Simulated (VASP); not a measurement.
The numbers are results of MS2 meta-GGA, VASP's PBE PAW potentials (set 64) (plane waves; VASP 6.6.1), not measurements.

VASP ran on this input.

**POSCAR**
```
Li2Se
5.9107830
  0.0000000000   0.4999999820   0.4999999820
  0.4999999820   0.0000000000   0.4999999820
  0.4999999820   0.4999999820   0.0000000000
Li Se
2 1
direct
  0.2500000000   0.2500000000   0.2500000000
  0.7500000000   0.7500000000   0.7500000000
  0.0000000000   0.0000000000   0.0000000000
```

### INCAR
```
! general
SYSTEM   =  Li2Se
PREC     =  Accurate
ENCUT    =  520   ! plane-wave cut-off (eV)
LREAL    =  F
LASPH    =  T   ! aspherical one-centre terms

! electronic loop
EDIFF    =  1E-7
NELM     =  100   ! most electronic steps
ALGO     =  Normal   ! blocked Davidson
LMAXMIX  =  4   ! l cut-off of mixed one-centre charges
LMIXTAU  =  T

! smearing
ISMEAR   =  -5   ! tetrahedra, Bloechl

! functional
METAGGA  =  MS2

! ions
ISIF     =  2

! output
LWAVE    =  F
LCHARG   =  F
LORBIT   =  11
NEDOS    =  601   ! DOS grid

! other
LEFG     =  T
```

### KPOINTS_OPT
```
k-points along high-symmetry lines
10
Line-mode
Reciprocal
  0.000000   0.000000   0.000000 ! GAMMA
  0.500000   0.000000   0.500000 ! X

  0.500000   0.000000   0.500000 ! X
  0.625000   0.250000   0.625000 ! U

  0.375000   0.375000   0.750000 ! K
  0.000000   0.000000   0.000000 ! GAMMA

  0.000000   0.000000   0.000000 ! GAMMA
  0.500000   0.500000   0.500000 ! L

  0.500000   0.500000   0.500000 ! L
  0.500000   0.250000   0.750000 ! W

  0.500000   0.250000   0.750000 ! W
  0.500000   0.000000   0.500000 ! X
```

**KPOINTS**
```
Automatic mesh
0
Gamma
7 7 7
0 0 0
```

POTCAR, in this order: Li_sv Se (PBE.64 set). Program: vasp_std.

Output

**OSZICAR**
```
       N       E                     dE             d eps       ncg     rms          rms(c)
DAV:   1     0.245901059356E+02    0.24590E+02   -0.55005E+03   400   0.112E+03
DAV:   2    -0.141932087496E+02   -0.38783E+02   -0.37719E+02   498   0.177E+02
DAV:   3    -0.195402083527E+02   -0.53470E+01   -0.53347E+01   718   0.492E+01
DAV:   4    -0.196425539391E+02   -0.10235E+00   -0.10231E+00   544   0.929E+00
DAV:   5    -0.196443441035E+02   -0.17902E-02   -0.17901E-02   580   0.100E+00    0.451E+00
DAV:   6    -0.135960449927E+02    0.60483E+01   -0.19834E+00   400   0.199E+01    0.170E+00
DAV:   7    -0.141732672555E+02   -0.57722E+00   -0.10927E+00   400   0.120E+01    0.116E+00
DAV:   8    -0.138369408379E+02    0.33633E+00   -0.74279E-01   400   0.881E+00    0.678E-01
DAV:   9    -0.137455615898E+02    0.91379E-01   -0.47063E-02   648   0.249E+00    0.763E-01
DAV:  10    -0.138844166374E+02   -0.13886E+00   -0.60773E-02   404   0.437E+00    0.730E-01
DAV:  11    -0.139439856907E+02   -0.59569E-01   -0.41564E-02   400   0.330E+00    0.731E-01
DAV:  12    -0.139248905288E+02    0.19095E-01   -0.81575E-02   400   0.454E+00    0.843E-01
DAV:  13    -0.139469402938E+02   -0.22050E-01   -0.41488E-02   400   0.342E+00    0.931E-01
DAV:  14    -0.139618628459E+02   -0.14923E-01   -0.11555E-02   404   0.181E+00    0.779E-01
DAV:  15    -0.139500501696E+02    0.11813E-01   -0.11062E-02   404   0.155E+00    0.603E-01
DAV:  16    -0.139535108469E+02   -0.34607E-02   -0.26649E-03   590   0.579E-01    0.508E-01
DAV:  17    -0.139559169466E+02   -0.24061E-02   -0.35573E-03   404   0.976E-01    0.351E-01
DAV:  18    -0.139563919425E+02   -0.47500E-03   -0.77298E-04   426   0.376E-01    0.289E-01
DAV:  19    -0.139577359400E+02   -0.13440E-02   -0.39921E-04   404   0.302E-01    0.239E-01
DAV:  20    -0.139602585368E+02   -0.25226E-02   -0.14394E-03   436   0.518E-01    0.133E-01
DAV:  21    -0.139606401944E+02   -0.38166E-03   -0.14953E-04   548   0.150E-01    0.121E-01
DAV:  22    -0.139607531721E+02   -0.11298E-03   -0.43186E-05   582   0.673E-02    0.117E-01
DAV:  23    -0.139625679013E+02   -0.18147E-02   -0.31608E-03   482   0.688E-01    0.574E-02
DAV:  24    -0.139625471174E+02    0.20784E-04   -0.11674E-04   608   0.126E-01    0.522E-02
DAV:  25    -0.139625052114E+02    0.41906E-04   -0.10375E-04   512   0.111E-01    0.557E-02
DAV:  26    -0.139626403862E+02   -0.13517E-03   -0.24203E-04   490   0.190E-01    0.380E-02
DAV:  27    -0.139624994905E+02    0.14090E-03   -0.10676E-04   474   0.140E-01    0.936E-03
DAV:  28    -0.139624920314E+02    0.74591E-05   -0.75106E-06   426   0.495E-02    0.126E-02
DAV:  29    -0.139625527449E+02   -0.60714E-04   -0.44523E-06   408   0.340E-02    0.848E-03
DAV:  30    -0.139624925083E+02    0.60237E-04   -0.81742E-06   436   0.426E-02    0.344E-03
DAV:  31    -0.139625230881E+02   -0.30580E-04   -0.13620E-06   410   0.194E-02    0.170E-03
DAV:  32    -0.139625176166E+02    0.54715E-05   -0.31595E-07   410   0.959E-03    0.194E-03
DAV:  33    -0.139625296218E+02   -0.12005E-04   -0.23481E-07   404   0.772E-03    0.946E-04
DAV:  34    -0.139625268829E+02    0.27389E-05   -0.55508E-08   406   0.406E-03    0.659E-04
DAV:  35    -0.139625305421E+02   -0.36592E-05   -0.23248E-08   210   0.240E-03    0.288E-04
DAV:  36    -0.139625306333E+02   -0.91238E-07   -0.48362E-09   206   0.970E-04
   1 F= -.13962531E+02 E0= -.13962531E+02  d E =0.000000E+00
       N       E                     dE             ncg
       N       E                     dE             ncg
       N       E                     dE             ncg
```

OUTCAR:
```
------------------------ aborting loop because EDIFF is reached ----------------------------------------
  FORCE on cell =-STRESS in cart. coord.  units (eV):
  Direction    XX          YY          ZZ          XY          YZ          ZX
  --------------------------------------------------------------------------------------
  Total        0.0361993      0.0361993      0.0361993      0.0000000     -0.0000000      0.0000000
  in kB        1.1234024      1.1234024      1.1234024      0.0000000     -0.0000000      0.0000000
  external PRESSURE =       1.1234024 kB  Pullay stress =       0.0000000 kB
  volume of cell :       51.63
      direct lattice vectors                 reciprocal lattice vectors
     0.000000000  2.955391393  2.955391393    -0.169182329  0.169182329  0.169182329
     2.955391393  0.000000000  2.955391393     0.169182329 -0.169182329  0.169182329
     2.955391393  2.955391393  0.000000000     0.169182329  0.169182329 -0.169182329
 POSITION                                       TOTAL-FORCE (eV/Angst)
 -----------------------------------------------------------------------------------
      1.47770      1.47770      1.47770        -0.000000     -0.000000     -0.000000
      4.43309      4.43309      4.43309         0.000000      0.000000      0.000000
      0.00000      0.00000      0.00000         0.000000      0.000000     -0.000000
 -----------------------------------------------------------------------------------
    total drift:                                0.000000     -0.000000      0.000000
  FREE ENERGIE OF THE ION-ELECTRON SYSTEM (eV)
  ---------------------------------------------------
  free  energy   TOTEN  =       -13.9625306333 eV

  energy  without entropy=      -13.9625306333  energy(sigma->0) =      -13.96253063

 total charge

# of ion       s       p       d       tot
------------------------------------------
    1        2.021   0.041   0.000   2.062
    2        2.021   0.041   0.000   2.062
    3        1.404   2.567   0.004   3.975
--------------------------------------------------
tot          5.446   2.650   0.004   8.100

 Electric field gradients after diagonalization (V/A^2)
 (convention: |V_zz| > |V_xx| > |V_yy|)
----------------------------------------------------------------------
 ion       V_xx      V_yy      V_zz     asymmetry (V_yy - V_xx)/ V_zz
----------------------------------------------------------------------
   1      -0.003    -0.003     0.006       0.000
   2      -0.003    -0.003     0.006       0.000
   3       0.000     0.000    -0.001       0.000
```
(Selected blocks of OUTCAR.)

### OUTCAR
```
 val. band max:        0.9455315125   @ k =   0.0000   0.0000   0.0000

 cond. band min:       4.4898927109   @ k =   0.4286   0.4286   0.0000


 Fermi energy:         0.9993603735

 k-point     1 :       0.0000    0.0000    0.0000
  band No.  band energies     occupation
      1     -44.6094      2.00000
      2     -44.5814      2.00000
      3     -10.8409      2.00000
      4       0.9455      2.00000
      5       0.9455      2.00000
      6       0.9455      2.00000
      7       5.2505      0.00000
      8       7.1760      0.00000
      9       7.1761      0.00000
     10       7.1761      0.00000

 k-point     2 :       0.1429    0.0000    0.0000
  band No.  band energies     occupation
      1     -44.6076      2.00000
      2     -44.5828      2.00000
      3     -10.7692      2.00000
      4       0.1326      2.00000
      5       0.8224      2.00000
      6       0.8224      2.00000
      7       5.8145      0.00000
      8       7.4794      0.00000
      9       7.4794      0.00000
     10       7.6922      0.00000

 k-point     3 :       0.2857    0.0000    0.0000
  band No.  band energies     occupation
      1     -44.6035      2.00000
      2     -44.5864      2.00000
      3     -10.5963      2.00000
      4      -1.1678      2.00000
      5       0.5802      2.00000
      6       0.5802      2.00000
      7       6.4933      0.00000
      8       7.7370      0.00000
      9       7.7370      0.00000
     10       8.7904      0.00000

 k-point     4 :       0.4286    0.0000    0.0000
  band No.  band energies     occupation
      1     -44.5979      2.00000
      2     -44.5918      2.00000
      3     -10.4438      2.00000
      4      -1.9886      2.00000
      5       0.4119      2.00000
      6       0.4119      2.00000
      7       6.9048      0.00000
      8       7.5342      0.00000
      9       7.5342      0.00000
     10       9.4294      0.00000

 k-point     5 :       0.1429    0.1429    0.0000
...
```

The compound is Li2Se in the antifluorite structure. It was relaxed first.
